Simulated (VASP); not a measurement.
Output of a VASP run:

**OSZICAR**
```
       N       E                     dE             d eps       ncg     rms          rms(c)
DAV:   1     0.267032695913E+02    0.26703E+02   -0.36689E+03   584   0.797E+02
DAV:   2    -0.582216675037E+01   -0.32525E+02   -0.31350E+02   728   0.106E+02
DAV:   3    -0.668631410556E+01   -0.86415E+00   -0.86415E+00   696   0.245E+01
DAV:   4    -0.668894481443E+01   -0.26307E-02   -0.26307E-02   904   0.155E+00
DAV:   5    -0.668894653288E+01   -0.17185E-05   -0.17184E-05   704   0.307E-02    0.379E+00
DAV:   6    -0.634593649718E+01    0.34301E+00   -0.56511E-01   600   0.382E+00    0.251E+00
DAV:   7    -0.627187828278E+01    0.74058E-01   -0.29852E-01   712   0.285E+00    0.120E+00
DAV:   8    -0.627147123042E+01    0.40705E-03   -0.57452E-03   616   0.620E-01    0.216E-01
DAV:   9    -0.627141359251E+01    0.57638E-04   -0.86306E-05   840   0.762E-02    0.961E-02
DAV:  10    -0.627142164938E+01   -0.80569E-05   -0.57025E-05   680   0.523E-02    0.103E-02
DAV:  11    -0.627142109246E+01    0.55692E-06   -0.50169E-06   728   0.124E-02
   1 F= 0.35088215E+01 E0= 0.35088215E+01  d E =0.350882E+01
```

OUTCAR:
```
------------------------ aborting loop because EDIFF is reached ----------------------------------------
  FORCE on cell =-STRESS in cart. coord.  units (eV):
  Direction    XX          YY          ZZ          XY          YZ          ZX
  --------------------------------------------------------------------------------------
  Total        9.7503070      9.7503070      9.7503070      0.0000000     -0.0000000      0.0000000
  in kB      448.6226277    448.6226277    448.6226277      0.0000000     -0.0000000      0.0000000
  external PRESSURE =      -1.3773723 kB  Pullay stress =     450.0000000 kB
  volume of cell :       34.82
      direct lattice vectors                 reciprocal lattice vectors
     0.000000000  2.591826347  2.591826347    -0.192914159  0.192914159  0.192914159
     2.591826347  0.000000000  2.591826347     0.192914159 -0.192914159  0.192914159
     2.591826347  2.591826347  0.000000000     0.192914159  0.192914159 -0.192914159
 POSITION                                       TOTAL-FORCE (eV/Angst)
 -----------------------------------------------------------------------------------
      0.00000      0.00000      0.00000         0.000000      0.000000      0.000000
      1.29591      1.29591      1.29591        -0.000000     -0.000000     -0.000000
 -----------------------------------------------------------------------------------
    total drift:                               -0.000000     -0.000000     -0.000000
  FREE ENERGIE OF THE ION-ELECTRON SYSTEM (eV)
  ---------------------------------------------------
  free  energy   TOTEN  =        -6.2714210925 eV

  energy  without entropy=       -6.2714210925  energy(sigma->0) =       -6.27142109
  enthalpy is  TOTEN    =         3.5088215156 eV   P V=        9.7802426081

 reached required accuracy - stopping structural energy minimisation
```
(Selected blocks of OUTCAR.)

### POSCAR
```
MgSe
1
   -0.0000000000     2.5918263469     2.5918263469
    2.5918263469     0.0000000000     2.5918263469
    2.5918263469     2.5918263469     0.0000000000
Mg Se
1 1
Direct
  1.0000000000   1.0000000000   1.0000000000
  0.2500000000   0.2500000000   0.2500000000
```

Problem. Write an INCAR and KPOINTS that could have produced this output.

Solution. This is not unique; one that fits is the input of the run itself, PBEsol GGA, plane waves, VASP's PBE PAW potentials (set 64).

**INCAR**
```
# general
SYSTEM   =  MgSe
PREC     =  Accurate
ENCUT    =  500
LREAL    =  .False.
LASPH    =  .True.

# electronic loop
EDIFF    =  1E-6
NELM     =  100
ALGO     =  Normal
LMAXMIX  =  4

# smearing
ISMEAR   =  0
SIGMA    =  0.05

# functional
GGA      =  PS

# ions
IBRION   =  2
NSW      =  40
ISIF     =  3
EDIFFG   =  -0.02
PSTRESS  =  450

# output
LWAVE    =  .False.
LCHARG   =  .False.
```

File KPOINTS:
```
Automatic mesh
0
Gamma
9 9 9
0 0 0
```

POTCAR, in this order: Mg Se (PBE.64 set). Program: vasp_std.

The structure was generated: MgSe was put into the zinc blende type (F-43m), which need not be its known phase. It was relaxed first under an external pressure of 45 GPa.
